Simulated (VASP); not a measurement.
# Ba2CuBrO2 (P1) in VASP: single point with r2SCAN

Aim: the single point of Ba2CuBrO2 with r2SCAN.

Program: VASP 6.6.1. These are calculated values, not measurements. Logs are shortened: lines on timing, memory, paths and dates and some standing lists are left out, and cuts for length are marked.

## (1) The cell of the first run

The typed cell holds 6 atoms: a = 4.369 Å, b = 4.465 Å, c = 10.014 Å, α = 78.04°, β = 101.74°, γ = 120.87°.

## (2) Single point, r2SCAN, collinear spin, zero start

POSCAR

```
Ba2CuBrO2
1.0
    4.3687520000     -0.0607910000      0.0403890000
   -2.2370230000      3.8634980000     -0.0358530000
   -2.1094130000      1.2666840000      9.7065630000
Ba Cu Br O
2 1 1 2
Direct
    0.7113260000      0.2221100000      0.2154210000
    0.2939920000      0.7814390000      0.7483370000
    0.4857860000      0.4922890000      0.5194490000
    0.0055840000      0.9949610000      0.0008500000
    0.4695160000      0.5973550000      0.3207270000
    0.5498720000      0.4182500000      0.6971730000
```

INCAR.step1

```
SYSTEM = Ba2CuBrO2
PREC = Accurate
ENCUT = 520
ISMEAR = -5
SIGMA = 0.1
LREAL = .FALSE.
LASPH = .TRUE.
NELM = 150
ISPIN = 2
MAGMOM = 0 0 0 0 0 0
LMAXMIX = 4
NBANDS = 38
GGA = PE
ALGO = Normal
EDIFF = 1E-4
LWAVE = .TRUE.
LCHARG = .FALSE.
```

INCAR.step2

```
SYSTEM = Ba2CuBrO2
PREC = Accurate
ENCUT = 520
EDIFF = 1E-7
ISMEAR = -1
SIGMA = 0.1
LREAL = .FALSE.
LASPH = .TRUE.
NELM = 150
ALGO = Normal
ISIF = 2
LWAVE = .FALSE.
LCHARG = .FALSE.
ISPIN = 2
MAGMOM = 0 0 0 0 0 0
LORBIT = 11
LMAXMIX = 4
METAGGA = R2SCAN
LMIXTAU = .TRUE.
NBANDS = 38
ISTART = 1
```

KPOINTS

```
Automatic mesh
0
Gamma
  5 5 2
  0.5 0 0.5
```

Potentials or basis: VASP PAW PBE potentials, release 64 (Ba_sv, Cu, Br, O).

Run with:

```console
$ cat potpaw_PBE.64/Ba_sv/POTCAR potpaw_PBE.64/Cu/POTCAR potpaw_PBE.64/Br/POTCAR potpaw_PBE.64/O/POTCAR > POTCAR
$ cp INCAR.step1 INCAR
$ mpirun -np 1 vasp_std > vasp.out
$ cp INCAR.step2 INCAR
$ mpirun -np 1 vasp_std > vasp.out
```

OUTCAR:

```text
SYSTEM = Ba2CuBrO2
   PREC = Accurate
   ENCUT = 520
   EDIFF = 1E-7
   ISMEAR = -1
   LREAL = .FALSE.
   LASPH = .TRUE.
   NELM = 150
   ISIF = 2
   ISPIN = 2
   LORBIT = 11
   METAGGA = R2SCAN
   ISTART = 1

 ion  position               nearest neighbor table
   1  0.711  0.222  0.215-   5 2.49   5 2.83   5 2.92   4 3.19   4 3.27   4 3.42
   2  0.294  0.781  0.748-   6 2.44   6 2.57   6 2.78   3 3.28   3 3.33   4 3.42   4 3.52   3 3.56
                             4 3.66
   3  0.486  0.492  0.519-   6 1.73   5 1.94   2 3.28   2 3.33   2 3.56
   4  0.006  0.995  0.001-   1 3.19   1 3.27   1 3.42   2 3.42   2 3.52   2 3.66
   5  0.470  0.597  0.321-   3 1.94   1 2.49   1 2.83   1 2.92
   6  0.550  0.418  0.697-   3 1.73   2 2.44   2 2.57   2 2.78

  LATTYP: Found a triclinic cell.
 ALAT       =     4.3594574929
 B/A-ratio  =     1.0022718685
 C/A-ratio  =     2.5128503214
 COS(alpha) =     0.0037927864
 COS(beta)  =     0.4055798340
 COS(gamma) =     0.4767947369

  Lattice vectors:

 A1 = (  -2.1317290000,  -3.8027070000,  -0.0045360000)
 A2 = (  -4.3687520000,   0.0607910000,  -0.0403890000)
 A3 = (  -0.0223160000,  -5.0693910000,  -9.7110990000)

Analysis of symmetry for initial positions (statically):
=====================================================================
 Subroutine PRICEL returns:
 Original cell was already a primitive cell.

 Routine SETGRP: Setting up the symmetry group for a
 triclinic supercell.

 Subroutine GETGRP returns: Found  1 space group operations
 (whereof  1 operations were pure point group operations)
 out of a pool of  2 trial point group operations.

The static configuration has the point symmetry C_1 .

Analysis of symmetry for dynamics (positions and initial velocities):
=====================================================================
 Subroutine PRICEL returns:
 Original cell was already a primitive cell.

 Routine SETGRP: Setting up the symmetry group for a
 triclinic supercell.

 Subroutine GETGRP returns: Found  1 space group operations
 (whereof  1 operations were pure point group operations)
 out of a pool of  2 trial point group operations.

The dynamic configuration has the point symmetry C_1 .

Analysis of structural, dynamic, and magnetic symmetry:
=====================================================================
 Subroutine PRICEL returns:
 Original cell was already a primitive cell.

 Routine SETGRP: Setting up the symmetry group for a
 triclinic supercell.

 Subroutine GETGRP returns: Found  1 space group operations
 (whereof  1 operations were pure point group operations)
 out of a pool of  2 trial point group operations.

The overall configuration has the point symmetry C_1 .

 Subroutine INISYM returns: Found  1 space group operations
 (whereof  1 operations are pure point group operations),
 and found     1 'primitive' translations

----------------------------------------------------------------------------------------

                                     Primitive cell

  volume of cell :     162.9223

  direct lattice vectors                    reciprocal lattice vectors
     4.368752000 -0.060791000  0.040389000     0.230457664  0.133741228  0.032629729
    -2.237023000  3.863498000 -0.035853000     0.003935813  0.260803794 -0.033178968
    -2.109413000  1.266684000  9.706563000    -0.000944396  0.000406830  0.102764753

  length of vectors
     4.369361607  4.464546353 10.013564642     0.268443943  0.262935265  0.102769898

  position of ions in fractional coordinates (direct lattice)
     0.711326000  0.222110000  0.215421000
     0.293992000  0.781439000  0.748337000
     0.485786000  0.492289000  0.519449000
     0.005584000  0.994961000  0.000850000
     0.469516000  0.597355000  0.320727000
     0.549872000  0.418250000  0.697173000

  ion indices of the primitive-cell ions
   primitive index   ion index
                 1           1
                 2           2
                 3           3
                 4           4
                 5           5
                 6           6

----------------------------------------------------------------------------------------

 KPOINTS: Automatic mesh

Automatic generation of k-mesh.
 Grid dimensions read from file:
 generate k-points for:    5    5    2

 Generating k-lattice:

  Cartesian coordinates                     Fractional coordinates (reciprocal lattice)
     0.046091533  0.026748246  0.006525946     0.200000000  0.000000000  0.000000000
     0.000787163  0.052160759 -0.006635794     0.000000000  0.200000000  0.000000000
    -0.000472198  0.000203415  0.051382377     0.000000000  0.000000000  0.500000000

  Length of vectors
     0.053688789  0.052587053  0.051384949

  Shift w.r.t. Gamma in fractional coordinates (k-lattice)
     0.500000000  0.000000000  0.500000000

 Subroutine IBZKPT returns following result:
 ===========================================

 Found     25 irreducible k-points:

 Following reciprocal coordinates:
            Coordinates               Weight
  0.100000  0.000000  0.250000      2.000000
  0.300000  0.000000  0.250000      2.000000
  0.500000 -0.000000  0.250000      2.000000
 -0.300000  0.000000  0.250000      2.000000
 -0.100000  0.000000  0.250000      2.000000
  0.100000  0.200000  0.250000      2.000000
[... 16 lines left out ...]
  0.500000 -0.200000  0.250000      2.000000
 -0.300000 -0.200000  0.250000      2.000000
   k-points           NKPTS =     25   k-points in BZ     NKDIM =     25   number of bands    NBANDS=     38
   number of dos      NEDOS =    301   number of ions     NIONS =      6
   total plane-waves  NPLWV =  92160
   dimension x,y,z NGX =    32 NGY =   36 NGZ =   80
   dimension x,y,z NGXF=    64 NGYF=   72 NGZF=  160
   ions per type =               2   1   1   2
   NGX,Y,Z   is equivalent  to a cutoff of  12.18, 13.41, 13.28 a.u.
   NGXF,Y,Z  is equivalent  to a cutoff of  24.35, 26.81, 26.56 a.u.
 SYSTEM =  Ba2CuBrO2
   PREC   = accura    normal or accurate (medium, high low for compatibility)
   ISTART =      1    job   : 0-new  1-cont  2-samecut
   ICHARG =      0    charge: 1-file 2-atom 10-const
   ISPIN  =      2    spin polarized calculation?
   LNONCOLLINEAR =      F non collinear calculations
   LSORBIT =      F    spin-orbit coupling
   LASPH  =      T    aspherical Exc in radial PAW
   ENCUT  =  520.0 eV  38.22 Ry    6.18 a.u.   8.12  8.30 18.62*2*pi/ulx,y,z
   NELM   =    150;   NELMIN=  2; NELMDL=  0     # of ELM steps
   EDIFF  = 0.1E-06   stopping-criterion for ELM
   LREAL  =      F    real-space projection
   EDIFFG = 0.1E-05   stopping-criterion for IOM
   NSW    =      0    number of steps for IOM
   IBRION =     -1    ionic relax: 0-MD 1-quasi-New 2-CG
   NFREE  =      0    steps in history (QN), initial steepest desc. (CG)
   ISIF   =      2    stress and relaxation
   ISYM   =      2    0-nonsym 1-usesym 2-fastsym
   POTIM  = 0.5000    time-step for ionic-motion
   TEBEG  =    0.0;   TEEND  =   0.0 temperature during run
   PSTRESS=    0.0 pullay stress
   NELECT =      50.0000    total number of electrons
   NUPDOWN=      -1.0000    fix difference up-down
   EMIN   =  10.00;   EMAX   =-10.00  energy-range for DOS
   EFERMI =   0.00;   METHOD = LEGACY
   ISMEAR =    -1;   SIGMA  =   0.10  broadening in eV -4-tet -1-fermi 0-gaus
   EFERMI_NEDOS =   21; number of points for ismear=-14 and -15
   IALGO  =     38    algorithm
   IMIX   =      4    mixing-type and parameters
     AMIX     =   0.40;   BMIX     =  1.00
     AMIX_MAG =   1.60;   BMIX_MAG =  1.00
  volume/ion in A,a.u.               =      27.15       183.24
  Fermi-wavevector in a.u.,A,eV,Ry     =   1.104260  2.086749 16.590806  1.219390
  Thomas-Fermi vector in A             =   2.240730
   LORBIT       =     11    0 simple, 1 ext, 2 COOP (PROOUT), +10 PAW based schemes
   METAGGA = R2SCAN    functional components
   LHFCALC =     F    Hartree Fock is set to
   AEXX    =    0.0000 exact exchange contribution
   IVDW    =     0    specifies the selected vdW correction
   LEPSILON=     F    determine dielectric tensor
   LRPA    =     F    only Hartree local field effects (RPA)
 spin polarized calculation
  energy-cutoff  :      520.00
  volume of cell :      162.92
 maximum number of plane-waves:      4409
   NGX = 17   NGY = 17   NGZ = 37

 number of electron      50.0000006 magnetization       0.0000000

 number of electron      50.0000006 magnetization      -0.0000000

 Free energy of the ion-electron system (eV)
  ---------------------------------------------------
  ext. energy  EPLUGINS =         0.00000000
  ---------------------------------------------------
  free energy    TOTEN  =      -101.52539079 eV

  energy without entropy =     -101.52538745  energy(sigma->0) =     -101.52538912

 E-fermi :   2.7634     XC(G=0):  -8.8477

 val. band max:        1.3643575546   @ k =   0.3000   0.4000   0.2500
 cond. band min:       4.0607654193   @ k =  -0.1000  -0.4000   0.2500
 fundamental gap:      2.6964078647
 Fermi energy:         2.7633755976

 spin component 1

 k-point     1 :       0.1000    0.0000    0.2500
  band No.  band energies     occupation
      1     -26.2424      1.00000
      2     -26.1949      1.00000
      3     -16.7957      1.00000
      4     -15.7118      1.00000
      5     -14.8526      1.00000
      6     -11.1361      1.00000
[... 29 lines left out ...]
     36       8.7531      0.00000
     37       9.0552      0.00000

 k-point     2 :       0.3000    0.0000    0.2500
  band No.  band energies     occupation
      1     -26.2118      1.00000
      2     -26.1560      1.00000
      3     -16.9366      1.00000
      4     -15.7760      1.00000
      5     -14.7949      1.00000
      6     -11.1926      1.00000
[... 29 lines left out ...]
     36       8.3645      0.00000
     37       8.8305      0.00000
[... 838 lines left out ...]
     36       8.8685      0.00000
     37       9.0278      0.00000

 k-point    24 :      -0.3000   -0.2000    0.2500
  band No.  band energies     occupation
      1     -26.1925      1.00000
      2     -26.1275      1.00000
      3     -17.0902      1.00000
      4     -15.8548      1.00000
      5     -14.7589      1.00000
      6     -11.2166      1.00000
[... 29 lines left out ...]
     36       8.9685      0.00000
     37       9.1582      0.00000

 [... further k-points ...]

 spin component 2

 k-point     1 :       0.1000    0.0000    0.2500
  band No.  band energies     occupation
      1     -26.2424      1.00000
      2     -26.1949      1.00000
      3     -16.7957      1.00000
      4     -15.7118      1.00000
      5     -14.8526      1.00000
      6     -11.1361      1.00000
[... 29 lines left out ...]
     36       8.7531      0.00000
     37       9.0552      0.00000

 k-point     2 :       0.3000    0.0000    0.2500
  band No.  band energies     occupation
      1     -26.2118      1.00000
      2     -26.1560      1.00000
      3     -16.9366      1.00000
      4     -15.7760      1.00000
      5     -14.7949      1.00000
      6     -11.1926      1.00000
[... 29 lines left out ...]
     36       8.3645      0.00000
     37       8.8305      0.00000
[... 838 lines left out ...]
     36       8.8685      0.00000
     37       9.0278      0.00000

 k-point    24 :      -0.3000   -0.2000    0.2500
  band No.  band energies     occupation
      1     -26.1925      1.00000
      2     -26.1275      1.00000
      3     -17.0902      1.00000
      4     -15.8548      1.00000
      5     -14.7589      1.00000
      6     -11.2166      1.00000
[... 29 lines left out ...]
     36       8.9685      0.00000
     37       9.1582      0.00000

 [... further k-points ...]

 [bands above 37 left out]

------------------------ aborting loop because EDIFF is reached ----------------------------------------

  FORCE on cell =-STRESS in cart. coord.  units (eV):
  Direction    XX          YY          ZZ          XY          YZ          ZX
  --------------------------------------------------------------------------------------
  -------------------------------------------------------------------------------------
  Total       -0.6943638      0.4682766     -0.5266238     -0.3250393     -0.4248740     -0.0194467
  in kB       -6.8283698      4.6050293     -5.1788155     -3.1964346     -4.1782082     -0.1912389
  external PRESSURE =      -2.4673853 kB  Pullay stress =       0.0000000 kB

 VOLUME and BASIS-vectors are now :
 -----------------------------------------------------------------------------
  energy-cutoff  :      520.00
  volume of cell :      162.92
      direct lattice vectors                 reciprocal lattice vectors
     4.368752000 -0.060791000  0.040389000     0.230457664  0.133741228  0.032629729
    -2.237023000  3.863498000 -0.035853000     0.003935813  0.260803794 -0.033178968
    -2.109413000  1.266684000  9.706563000    -0.000944396  0.000406830  0.102764753

 POSITION                                       TOTAL-FORCE (eV/Angst)
 -----------------------------------------------------------------------------------
      2.15633      1.08775      2.11176         0.132779      0.690788      1.565384
     -2.04227      3.94912      7.24764        -0.535553     -0.790549      0.287454
     -0.07472      2.53040      5.04403         0.406782      0.289497     -3.430174
     -2.20315      3.84477     -0.02720        -0.077564     -0.083329     -0.521794
      0.03836      2.68560      3.11070        -0.268611     -0.716790      1.008667
     -0.00401      2.46558      6.77437         0.342167      0.610383      1.090462
 -----------------------------------------------------------------------------------
    total drift:                               -0.000324     -0.003133      0.005268

  FREE ENERGIE OF THE ION-ELECTRON SYSTEM (eV)
  ---------------------------------------------------
  free  energy   TOTEN  =      -101.5253907862 eV

  energy  without entropy=     -101.5253874513  energy(sigma->0) =     -101.52538912

 total charge

# of ion       s       p       d       tot
------------------------------------------
    1        2.015   5.626   0.277   7.917
    2        2.017   5.625   0.326   7.967
    3        0.495   0.358   9.216  10.069
    4        1.598   3.356   0.004   4.958
    5        1.560   3.385   0.000   4.945
    6        1.568   3.469   0.000   5.037
--------------------------------------------------
tot          9.252  21.818   9.823  40.893

 magnetization (x)

# of ion       s       p       d       tot
------------------------------------------
    1        0.000  -0.000  -0.000   0.000
    2        0.000  -0.000  -0.000  -0.000
    3       -0.000  -0.000   0.000  -0.000
    4        0.000   0.000  -0.000   0.000
    5        0.000   0.000   0.000   0.000
    6        0.000   0.000   0.000   0.000
--------------------------------------------------
tot          0.000   0.000  -0.000   0.000
```

Run time: 19 min. Hardware: 1 thread of Intel Xeon Platinum 8488C (Sapphire Rapids), shared host; peak memory 0.56 GiB.

What came out:

- Free energy: -101.5254 eV
- Pressure: -0.2 GPa
- Largest force: 3.466 eV/Å
- Band gap on the k mesh: 2.70 eV, indirect (the least direct gap lies 1.5 meV higher)
- Net moment: 0.00 μB per cell
- Valence electrons inside the program's atomic spheres: Ba 7.92, 7.97; Cu 10.07; Br 4.96; O 4.95, 5.04

Forces on the atoms (eV/Å):
```
Ba   0.133  0.691  1.565
Ba  -0.536 -0.791  0.287
Cu   0.407  0.289 -3.430
Br  -0.078 -0.083 -0.522
O   -0.269 -0.717  1.009
O    0.342  0.610  1.090
```

Caveat: the PAW data sets were made with another functional, which shifts forces and pressure a little; spin-orbit coupling is left out, which moves the levels of the heavy elements. A k mesh can miss the band edges.
